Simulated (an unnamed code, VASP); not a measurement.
# Cross-check of Ta2NF2 between VASP and the unnamed code

Wanted: the spread between two codes on one cell, functional and k mesh. The cell is taken from a series of runs on this material, whose earlier steps may have relaxed, scaled, displaced or heated it; both programs get it as it stands.

Main program and level: unnamed code; plane waves, with VASP 6.6.1 beside it; PBE.

### 1. The structure

The cell holds 10 atoms: 2 N, 4 Ta and 4 F. Cell: a = 3.303 Å, b = 5.720 Å, c = 33.200 Å, α = 90.0°, β = 90.0°, γ = 90.0°. It derives from Ta2NF2. Vacuum lies along c.

Structure file:

```cif
data_structure
_symmetry_space_group_name_H-M 'P 1'
_symmetry_Int_Tables_number 1
_cell_length_a 3.3026
_cell_length_b 5.7203
_cell_length_c 33.2000
_cell_angle_alpha 90.000
_cell_angle_beta 90.000
_cell_angle_gamma 90.000
_cell_volume 627.22
loop_
_atom_site_label
_atom_site_type_symbol
_atom_site_fract_x
_atom_site_fract_y
_atom_site_fract_z
_atom_site_occupancy
N1 N 0.00000 0.98629 0.29186 1
N2 N 0.50000 0.51371 0.31055 1
Ta3 Ta 0.00000 0.31432 0.33136 1
Ta4 Ta 0.50000 0.85234 0.33077 1
Ta5 Ta 0.50000 0.18568 0.27105 1
Ta6 Ta 0.00000 0.64766 0.27164 1
F7 F 0.50000 0.16006 0.37464 1
F8 F 0.00000 0.67327 0.36776 1
F9 F 0.00000 0.33994 0.22777 1
F10 F 0.50000 0.82673 0.23465 1
```

### 2. VASP: single point, PBE, pair 1

A single point takes one fixed geometry, so differences don't come from the geometry; what else differs is listed under the comparison.

Lines of VASP's logs that name or quote its potential files are left out.

File INCAR:

```
SYSTEM = Ta2NF2
PREC = Accurate
ENCUT = 520
EDIFF = 1E-06
NELM = 120
ISMEAR = 1
SIGMA = 0.15
LREAL = .FALSE.
ALGO = Normal
GGA = PE
NBANDS = 51
LASPH = .TRUE.
LORBIT = 11
LWAVE = .FALSE.
LCHARG = .FALSE.
ISIF = 2
LDIPOL = .TRUE.
IDIPOL = 3
DIPOL = 0.5 0.5 0.301
LVHAR = .TRUE.
GGA_COMPAT = .FALSE.
NELMDL = -8
KPAR = 4
```

File POSCAR:

```
Ta2NF2
1.0
    3.3026445160      0.0000000000      0.0000000000
    0.0000000000      5.7203481010      0.0000000000
    0.0000000000      0.0000000000     33.2000000000
N Ta F
2 4 4
Direct
    0.0000000000      0.9862870833      0.2918603433
    0.5000000000      0.5137129167      0.3105492953
    0.0000000000      0.3143218117      0.3313576811
    0.5000000000      0.8523448549      0.3307697704
    0.5000000000      0.1856781883      0.2710519575
    0.0000000000      0.6476551451      0.2716398682
    0.5000000000      0.1600620682      0.3746372944
    0.0000000000      0.6732712652      0.3677630684
    0.0000000000      0.3399379318      0.2277723442
    0.5000000000      0.8267287348      0.2346465702
```

File KPOINTS:

```
Automatic mesh
0
Gamma
12 6 1
0 0 0
```

The projector-augmented-wave data sets are N, Ta_pv and F (PBE family, release 64).

Launch:

```bash
$ mpirun -np 4 vasp_std
```

Numbers of over 12 decimals in the logs are rounded to 6 here.

Log:

```text
[banner, memory and clock lines left out]
running    4 mpi-ranks, on    1 nodes
 distrk:  each k-point on    1 cores,    4 groups
 distr:  one band on    1 cores,    1 groups

 POSCAR found type information on POSCAR N TaF
 POSCAR found :  3 types and      10 ions
 LDA part: xc-table for (Slater+PW92), standard interpolation
 POSCAR, INCAR and KPOINTS ok, starting setup
 FFT: planning ... GRIDC
 FFT: planning ... GRID_SOFT
 FFT: planning ... GRID
 WAVECAR not read
 entering main loop
       N       E                     dE             d eps       ncg     rms          rms(c)
DAV:   1     0.791007458386E+03    0.79101E+03   -0.40026E+04  3560   0.128E+03
DAV:   2     0.722156522405E+01   -0.78379E+03   -0.76477E+03  3975   0.325E+02
DAV:   3    -0.936774441782E+02   -0.10090E+03   -0.99536E+02  3402   0.117E+02
DAV:   4    -0.970070042009E+02   -0.33296E+01   -0.32946E+01  3560   0.227E+01
DAV:   5    -0.971061008931E+02   -0.99097E-01   -0.98746E-01  3701   0.349E+00
DAV:   6    -0.971092201612E+02   -0.31193E-02   -0.31144E-02  3616   0.639E-01
DAV:   7    -0.971093682078E+02   -0.14805E-03   -0.14796E-03  3728   0.124E-01
DAV:   8    -0.971093749254E+02   -0.67175E-05   -0.67142E-05  3384   0.267E-02    0.413E+01
DAV:   9    -0.869021854198E+02    0.10207E+02   -0.58688E+01  3593   0.344E+01    0.185E+01
DAV:  10    -0.866077262547E+02    0.29446E+00   -0.52662E+00  3610   0.126E+01    0.845E+00
DAV:  11    -0.865849211541E+02    0.22805E-01   -0.18072E+00  3640   0.891E+00    0.191E+00
DAV:  12    -0.864674816424E+02    0.11744E+00   -0.70707E-01  3648   0.463E+00    0.759E-01
DAV:  13    -0.864566449118E+02    0.10837E-01   -0.67569E-02  3656   0.174E+00    0.350E-01
DAV:  14    -0.864551257449E+02    0.15192E-02   -0.11091E-02  3560   0.538E-01    0.170E-01
[...]
DAV:  22    -0.864554894486E+02   -0.12284E-03   -0.11087E-05  3168   0.152E-02    0.373E-03
DAV:  23    -0.864555709747E+02   -0.81526E-04   -0.15066E-06  2272   0.668E-03    0.238E-03
DAV:  24    -0.864556327095E+02   -0.61735E-04   -0.30277E-06  2397   0.418E-03    0.116E-03
DAV:  25    -0.864556540983E+02   -0.21389E-04   -0.80087E-07  2168   0.334E-03    0.620E-04
DAV:  26    -0.864556611063E+02   -0.70080E-05   -0.20823E-07  2112   0.156E-03    0.539E-04
DAV:  27    -0.864556652317E+02   -0.41254E-05   -0.16019E-07  2109   0.159E-03    0.259E-04
DAV:  28    -0.864556674846E+02   -0.22529E-05   -0.10568E-07  2101   0.767E-04    0.246E-04
DAV:  29    -0.864556681380E+02   -0.65342E-06   -0.31382E-08  2047   0.597E-04
   1 F= -.86455668E+02 E0= -.86454789E+02  d E =-.263749E-02
```

OUTCAR, selected parts (step 2):

```text
ion  position               nearest neighbor table
   1  0.000  0.986  0.292-   6 2.05   5 2.12   5 2.12   4 2.23   4 2.23   3 2.29
   2  0.500  0.514  0.311-   4 2.05   3 2.12   3 2.12   6 2.23   6 2.23   5 2.29
   3  0.000  0.314  0.331-   2 2.12   2 2.12   1 2.29   7 2.36   7 2.36   8 2.38   5 2.70   5 2.70
                             6 2.75   4 3.12   4 3.12   4 3.49   4 3.49
   4  0.500  0.852  0.331-   2 2.05   1 2.23   1 2.23   7 2.28   8 2.30   8 2.30   5 2.75   6 2.82
                             6 2.82   3 3.12   3 3.12   3 3.49   3 3.49
   5  0.500  0.186  0.271-   1 2.12   1 2.12   2 2.29   9 2.36   9 2.36  10 2.38   3 2.70   3 2.70
                             4 2.75   6 3.12   6 3.12   6 3.49   6 3.49
   6  0.000  0.648  0.272-   1 2.05   2 2.23   2 2.23   9 2.28  10 2.30  10 2.30   3 2.75   4 2.82
                             4 2.82   5 3.12   5 3.12   5 3.49   5 3.49
   7  0.500  0.160  0.375-   4 2.28   3 2.36   3 2.36
   8  0.000  0.673  0.368-   4 2.30   4 2.30   3 2.38
   9  0.000  0.340  0.228-   6 2.28   5 2.36   5 2.36
  10  0.500  0.827  0.235-   6 2.30   6 2.30   5 2.38

  LATTYP: Found a simple orthorhombic cell.
 ALAT       =     3.3026445160
 B/A-ratio  =     1.7320508076
 C/A-ratio  =    10.0525502636

 Subroutine GETGRP returns: Found  4 space group operations
 (whereof  2 operations were pure point group operations)

The static configuration has the point symmetry C_1h.
 The point group associated with its full space group is C_2h.

 Found     28 irreducible k-points:

   k-points           NKPTS =     28   k-points in BZ     NKDIM =     28   number of bands    NBANDS=     51

   dimension x,y,z NGX =    28 NGY =   48 NGZ =  250
   dimension x,y,z NGXF=    56 NGYF=   96 NGZF=  500

   ENCUT  =  520.0 eV  38.22 Ry    6.18 a.u.   6.14 10.64 61.73*2*pi/ulx,y,z

   NELECT =      82.0000    total number of electrons

 k-points in reciprocal lattice and weights: Automatic mesh
   0.00000000  0.00000000  0.00000000       0.014
   0.08333333  0.00000000  0.00000000       0.028
   0.16666667  0.00000000  0.00000000       0.028
   0.25000000  0.00000000  0.00000000       0.028
   0.33333333  0.00000000  0.00000000       0.028
   0.41666667  0.00000000  0.00000000       0.028
   0.50000000  0.00000000  0.00000000       0.014
   0.00000000  0.16666667  0.00000000       0.028
   0.08333333  0.16666667  0.00000000       0.056
[...]
0.41666667  0.50000000  0.00000000       0.028
   0.50000000  0.50000000  0.00000000       0.014

 dipolmoment           0.000000      0.000000     -0.000002 electrons x Angstroem

 average (electrostatic) potential at core
       1 -72.9463       2 -72.9463       3 -45.8767       4 -46.0597       5 -45.8767
       6 -46.0597       7 -84.0144       8 -84.0794       9 -84.0144      10 -84.0794

 E-fermi :  -1.9096

 k-point     1 :       0.0000    0.0000    0.0000
  band No.  band energies     occupation
    ...
     37      -5.3754      2.00000
     38      -4.0262      2.00000
     39      -3.9652      2.00000
     40      -2.5840      2.00000
     41      -2.2862      2.00221
     42      -1.8121      0.11766
     43      -1.5088     -0.00104
     44      -1.3372     -0.00000
     45      -0.7764     -0.00000
     46      -0.0431     -0.00000
    ...

 k-point     2 :       0.0833    0.0000    0.0000
  band No.  band energies     occupation
    ...
     37      -5.2433      2.00000
     38      -4.1457      2.00000
     39      -3.8734      2.00000
     40      -2.6116      2.00000
     41      -2.3786      2.00009
     42      -1.8511      0.39217
     43      -1.5292     -0.00197
     44      -1.4127     -0.00003
     45      -0.3902     -0.00000
     46      -0.3241     -0.00000
    ...

 k-point     3 :       0.1667    0.0000    0.0000
  band No.  band energies     occupation
    ...
     37      -4.9766      2.00000
     38      -4.2553      2.00000
     39      -3.6924      2.00000
     40      -2.9276      2.00000
     41      -2.7901      2.00000
     42      -1.8406      0.30485
     43      -1.3076     -0.00000
     44      -1.0821     -0.00000
     45      -0.6789     -0.00000
     46       0.0728     -0.00000
    ...

  Total       -3.7662557     -1.6477784      3.4797181      0.0000000      1.3093324      0.0000000
  in kB       -9.6205082     -4.2090784      8.8885777      0.0000000      3.3445534      0.0000000
  external PRESSURE =      -1.6470030 kB  Pullay stress =       0.0000000 kB

  energy-cutoff  :      520.00
  volume of cell :      627.22
      direct lattice vectors                 reciprocal lattice vectors
     3.302644516  0.000000000  0.000000000     0.302787659  0.000000000  0.000000000
     0.000000000  5.720348101  0.000000000     0.000000000  0.174814536  0.000000000
     0.000000000  0.000000000 33.200000000     0.000000000  0.000000000  0.030120482

 POSITION                                       TOTAL-FORCE (eV/Angst)
 -----------------------------------------------------------------------------------
      0.00000      5.64191      9.68976         0.000000      0.345468      0.680679
      1.65132      2.93862     10.31024         0.000000     -0.345468     -0.680679
      0.00000      1.79803     11.00108         0.000000     -0.401654      1.321626
      1.65132      4.87571     10.98156         0.000000      0.792499      0.631184
      1.65132      1.06214      8.99892         0.000000      0.401654     -1.321626
      0.00000      3.70481      9.01844         0.000000     -0.792499     -0.631184
      1.65132      0.91561     12.43796         0.000000     -0.027483     -0.152352
      0.00000      3.85135     12.20973         0.000000      0.205041      0.222914
      0.00000      1.94456      7.56204         0.000000      0.027483      0.152352
      1.65132      4.72918      7.79027         0.000000     -0.205041     -0.222914
 -----------------------------------------------------------------------------------
    total drift:                                0.000000     -0.000053     -0.000024

  FREE ENERGIE OF THE ION-ELECTRON SYSTEM (eV)
  ---------------------------------------------------
  free  energy   TOTEN  =       -86.4556681380 eV

  energy  without entropy=      -86.4530306487  energy(sigma->0) =      -86.45478897

 vacuum level on the upper side and lower side of the slab         2.013         2.013

 total charge
# of ion       s       p       d       tot
------------------------------------------
    1        1.238   2.523   0.000   3.760
    2        1.238   2.523   0.000   3.760
    3        0.273   6.156   2.536   8.964
    4        0.256   6.161   2.505   8.922
    5        0.273   6.156   2.536   8.964
    6        0.256   6.161   2.505   8.922
    7        1.739   4.320   0.000   6.059
    8        1.737   4.337   0.000   6.074
    9        1.739   4.320   0.000   6.059
   10        1.737   4.337   0.000   6.074
--------------------------------------------------
tot         10.485  46.993  10.082  67.561

[... 3 further parts left out ...]
```

The run ends at a pressure of -0.16 GPa, with forces up to 1.4 eV/Å.

### 3. The unnamed code: single point, PBE, pair 1

The unnamed code runs on its default PAW (the set named soft_2) files.

The same cell, functional, mesh and smearing now go to the unnamed code, which takes its cutoff from its data sets.

File input.yaml:

```yaml
crystal:
  lattice:
    - [3.302644516, 0.0, 0.0]
    - [0.0, 5.720348101, 0.0]
    - [0.0, 0.0, 33.2]
  atoms:
    - { symbol: "N", position: [0.0, -0.0137129167, 0.2918603433] }
    - { symbol: "N", position: [0.5, 0.5137129167, 0.3105492953] }
    - { symbol: Ta, position: [1.0, 0.3143218117, 0.3313576811] }
    - { symbol: Ta, position: [0.5, 0.8523448549, 0.3307697704] }
    - { symbol: Ta, position: [0.5, 0.1856781883, 0.2710519575] }
    - { symbol: Ta, position: [1.0, 0.6476551451, 0.2716398682] }
    - { symbol: F, position: [0.5, 0.1600620682, 0.3746372944] }
    - { symbol: F, position: [1.0, 0.6732712652, 0.3677630684] }
    - { symbol: F, position: [1.0, 0.3399379318, 0.2277723442] }
    - { symbol: F, position: [0.5, 0.8267287348, 0.2346465702] }
  periodic: [true, true, false]
kpoints:
  mp_grid: { grid: [12, 6, 1] }
hamiltonian:
  xc: pbe
scf:
  occupations: { method: methfessel_paxton, width: 0.15 }
output:
  forces: true
  stress: true
  eigenvalues: true
  write_density: true
  write_potential: true
  elf: true
  volumetric_format: npy
```

Launch:

```bash
$ dft run input.yaml --threads 8 --pin off --max-ram 14336MiB --backend cpu --events-out ev --progress --plain --runs-dir out
```

Log:

```text
Engine: dft, aarch64-unknown-linux-gnu
Pseudopotentials: kind: paw
Pseudopotential: N, paw, valence charge 5, recommended cutoff 420 eV (normal), N.paw
Pseudopotential: Ta, paw, valence charge 13, recommended cutoff 420 eV (normal), Ta.paw
Pseudopotential: F, paw, valence charge 7, recommended cutoff 420 eV (normal), F.paw
Functional definition: PBE
  parameter kappa = 0.804
  parameter beta = 0.066725
  exchange = pbe_x(kappa = kappa, mu = beta*pi^2/3)
  correlation = pbe_c(beta = beta)
Crystal: 10 atoms, lattice volume = 627.224 Å³
Basis set: ecut = 420 eV, 12295 PW (Γ), exchange–correlation on 48×80×450 points (8 copies of the dense FFT grid, shifted against one another)
Bands: 55, of which v1, the nominal top of the filled ones, is band 45 counted from 1 (44 counted from 0)
Symmetry: 4 space group operations
Space group: P21/m (ITA 11), of the structure as read, at distance tolerance 8.6e-5 Å
k-points: 28 of 72
Non-local potential: N, projectors of the file, l = 0: 2, l = 1: 2, l = 2: 1
Non-local potential: Ta, projectors of the file, l = 0: 3, l = 1: 2, l = 2: 2, l = 3: 1
Non-local potential: F, projectors of the file, l = 0: 2, l = 1: 2, l = 2: 1
PAW form: soft (Blöchl's): semilocal exchange-correlation on the pseudo side does not see the compensation charge
PAW one-centre angular grid: N, 110 points (default); XC on 64 Gauss nodes
PAW one-centre angular grid: Ta, 590 points (default); XC on 64 Gauss nodes
PAW one-centre angular grid: F, 110 points (default); XC on 64 Gauss nodes
Initial density: superposition of atomic densities (neutral atoms: chi_scale 0, normalization atom), corrected by the library's trained network
Initial wavefunctions: pseudopotential atomic-orbital guess
Functional: x = pbe(κ = 0.804, μ = 0.219515), c = pbe(β = 0.066725)
SCF iter   1: F=—  HF=-43734.593522 eV  |F-HF|=—  |Δ(HF+E_count)|=         —  Δρ=4.22e-3  dr2=1.33e-1  ethr=1.77e-3  ⟨swp⟩=11.2  Hψ=9825  notcnv=0
preconditioner: auto → LDOS  [metal: Δε(μ)=0.065 eV  Ē_g=8.889 eV  σ=0.150 eV  W_gap=0.34  n_scr=64 (ndim 8)  ℏωp=10.5 eV  f_vac=0.784  D(μ)=4.03/eV (n_scr^D=10)  β→1.0]
SCF iter   2: F=—  HF=-43734.583669 eV  |F-HF|=—  |Δ(HF+E_count)|=   9.85e-3  S|Δr|=    0.00e0  Δρ=1.50e-3  dr2=1.73e-2  ethr=1.48e-4  ⟨swp⟩=3.7  Hψ=4145  notcnv=0  defer=70
SCF iter   3: F=—  HF=-43734.581230 eV  |F-HF|=—  |Δ(HF+E_count)|=   2.44e-3  S|Δr|=    0.00e0  Δρ=4.93e-4  dr2=1.81e-3  ethr=1.92e-5  ⟨swp⟩=3.3  Hψ=3467  notcnv=0  defer=70
SCF iter   4: F=—  HF=-43734.580832 eV  |F-HF|=—  |Δ(HF+E_count)|=   3.99e-4  S|Δr|=    0.00e0  Δρ=1.86e-4  dr2=1.45e-4  ethr=2.01e-6  ⟨swp⟩=3.2  Hψ=3331  notcnv=0  defer=70
SCF iter   5: F=—  HF=-43734.580841 eV  |F-HF|=—  |Δ(HF+E_count)|=   9.38e-6  S|Δr|=    0.00e0  Δρ=4.54e-5  dr2=1.11e-5  ethr=1.61e-7  ⟨swp⟩=3.9  Hψ=3699  notcnv=0  defer=70
SCF iter   6: F=—  HF=-43734.580612 eV  |F-HF|=—  |Δ(HF+E_count)|=   2.29e-4  S|Δr|=    0.00e0  Δρ=1.58e-5  dr2=1.91e-6  ethr=1.23e-8  ⟨swp⟩=3.5  Hψ=3600  notcnv=0  defer=44
SCF iter   7: F=—  HF=-43734.580613 eV  |F-HF|=—  |Δ(HF+E_count)|=   1.51e-6  S|Δr|=    0.00e0  Δρ=5.89e-6  dr2=1.77e-7  ethr=2.12e-9  ⟨swp⟩=3.3  Hψ=3363  notcnv=0  defer=44
SCF iter   8: F=-43734.580614 eV  HF=-43734.580613 eV  |F-HF|=1.55e-7  |Δ(HF+E_count)|=   2.89e-7  S|Δr|=    0.00e0  Δρ=1.80e-6  dr2=1.34e-8  ethr=1.11e-10  ⟨swp⟩=32.2  Hψ=20216  notcnv=0
SCF 1 converged in 8 iterations: F = -43734.580614 eV  dr2 = 1.34e-8
  greatest PAW one-centre occupation: 0.999 electrons in one spin orbital (limit 2), on the Ta atom at site 4 (counted from 0), in its partial waves of l = 0
WARN: The input density's exchange-correlation potential varies sharply where the density is thin. Do not read a vacuum level from v_tot or v_xc, or from such a field of the output density. On a cell that repeats whose density bears no net charge and no dipole along the vacuum's axis use v_es (v_loc + v_h of the components); under efield.dipole_correction with no amplitude use v_es + v_field, which holds any external [...]
SCF converged after 8 iterations
Stability not checked: this state was not tested for a lower state beside it, because cold or Methfessel-Paxton smearing, or corrected tetrahedra, fill the levels in a way that the test cannot read (fill_not_monotonic; see scf.lower_state_search)
Free energy (F): -43734.580614 eV
Harris-Foulkes:  -43734.580613 eV  (|F-HF|=1.55e-7)
Internal energy: -43734.577970 eV  (E = F + TS)
E sigma→0 (E₀):  -43734.579953 eV
Entropy (-TS):   -0.002644 eV (-0.264 meV/atom)
Fermi energy:    -3.881054 eV
--- Per-component energies (eV) ---
  E_band       = -2316.031872
  E_kinetic    = 2561.335895
  E_local      = -256845.630531  (includes V_loc(G=0)·N_el)
  E_nonlocal   = 445.106775
  E_hartree    = 126829.213918
  E_xc         = -1314.163252
  E_vxc        = -1379.439052  (∫ρ·V_xc dr)
  E_paw        = -34644.152331  (= ΣΔE_a)
  E_vpaw       = -755.842352  (= ΣTr[D̂ρ^β])
  E_aug_tail   = 0.009030  (compensation charges beyond the density's cutoff)
  E_ewald      = 119233.702526
  E_smearing   = -0.002644  (= −TS)
  E_closure    = 0.000000  (closes the sum)
  Σ components = -43734.580614   (vs F -43734.580614, Δ=0.00e0)
--- Forces (eV/Å), atoms counted from 1 ---
  atom   1  N      0.00000000     0.34535074     0.67543051
  atom   2  N      0.00000000    -0.34535074    -0.67543051
  atom   3  Ta     0.00000000    -0.39623943     1.28078407
  atom   4  Ta     0.00000000     0.77875205     0.60299647
  atom   5  Ta     0.00000000     0.39623943    -1.28078407
  atom   6  Ta     0.00000000    -0.77875205    -0.60299647
  atom   7  F      0.00000000    -0.03278434    -0.17515206
  atom   8  F      0.00000000     0.21187704     0.21000243
  atom   9  F      0.00000000     0.03278434     0.17515206
  atom  10  F      0.00000000    -0.21187704    -0.21000243
  max |Σ_I F_I| component: 0.00e0 eV/Å
--- 2D stress c σ (N/m, compression-positive) ---
       -3.460018      -0.000000      -0.000000
       -0.000000      -1.727516       0.000000
        0.000000       0.000000       0.000000
  P = ½ c Tr σ = -2.5938 N/m
--- Band table (eV; the first three rows and the last of 28) ---
  k-point 0: bands = [... 41 lower, -5.9919, -5.9304, -4.5560, -4.2642, -3.7866, -3.4772, -3.3161, -2.7513, ... 6 higher]
  k-point 1: bands = [... 41 lower, -6.1172, -5.9059, -4.5869, -4.2094, -3.8377, -3.5518, -3.4140, -2.4263, ... 6 higher]
  k-point 2: bands = [... 41 lower, -6.3488, -5.6366, -4.7945, -4.5144, -4.2840, -3.2677, -2.8308, -2.5201, ... 6 higher]
  k-point 27: bands = [... 41 lower, -7.1825, -3.7646, -3.7646, -3.6307, -3.6307, -2.8554, -2.8554, -1.8274, ... 6 higher]
  ° read free of the cell's end (the report's vacuum.weakly_bound_levels)
```

Run time: 14 s. Hardware: 8 threads of Arm Neoverse V2, shared host; peak memory 2.2 GiB.

### 4. Side by side

Known differences besides the potentials themselves: the unnamed code cuts the interaction across the vacuum, VASP repeats the sheet with a dipole correction (LDIPOL); the data sets hold 90 valence electrons in the unnamed code (on its default PAW (the set named soft_2) files) and 82 in VASP; the cutoff is 420 eV in the unnamed code and 520 eV in VASP. Total energies have different zeros and are not compared.

Forces (eV/Å; atoms numbered as in POSCAR):

```
atom        unnamed x, y, z           VASP x, y, z
  N1    0.000, 0.345, 0.675    0.000, 0.345, 0.681
  N2  0.000, -0.345, -0.675  0.000, -0.345, -0.681
 Ta3   0.000, -0.396, 1.281   0.000, -0.402, 1.322
 Ta4    0.000, 0.779, 0.603    0.000, 0.792, 0.631
 Ta5   0.000, 0.396, -1.281   0.000, 0.402, -1.322
 Ta6  0.000, -0.779, -0.603  0.000, -0.792, -0.631
  F7  0.000, -0.033, -0.175  0.000, -0.027, -0.152
  F8    0.000, 0.212, 0.210    0.000, 0.205, 0.223
  F9    0.000, 0.033, 0.175    0.000, 0.027, 0.152
 F10  0.000, -0.212, -0.210  0.000, -0.205, -0.223
```

The forces differ by 15 meV/Å r.m.s., which is 3.1 % of the r.m.s. force of 0.492 eV/Å (both taken over all components). Where the cell holds vacuum, a pressure given here is an average over it and none of the material.

### 5. What the set-up changes

Further runs change the set-up of one program: the unnamed code's method, potentials or start, or VASP's data sets, cutoff or form of LDA. The table gives that difference for each run.

```
                                      run  r.m.s. force difference (meV/Å)
                                 as above                               15
VASP with the data sets N, Ta_sv_GW and F                              8.2
```

[end of part 1 of 2]

[Lines on the potential files, build, host, timing and source positions are cut from VASP's logs without a mark.]

[Logs are printed without paths, hosts, clocks, repeated set-up lines and the standing remarks that a program may print on its own settings, such as how far it seeks lower states.]

[Hosts, paths, dates, database ids (printed as entryN), source tags and the programs' standing remarks are cut or masked in the printed files.]

[VASP runs that did not converge can be left out without a line of their own.]
